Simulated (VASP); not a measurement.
Computed with r2SCAN meta-GGA, VASP's PBE PAW potentials (set 64) (plane waves; VASP).

Gaps are without spin-orbit coupling.

```yaml
volume_per_atom: 25.82 Å³/atom
band gap (over mesh and band path): 1.06 eV
smallest direct gap (over mesh and band path): 1.15 eV
```

Q: Which relaxed crystal gives these values?
(A) SrNiF6, R-3m (166)
(B) CuI, F-43m (216)
(C) HfO2, P4_2/mnm (136)
(D) BaCd2P2, P-3m1 (164)

A: D, BaCd2P2, P-3m1 (164)
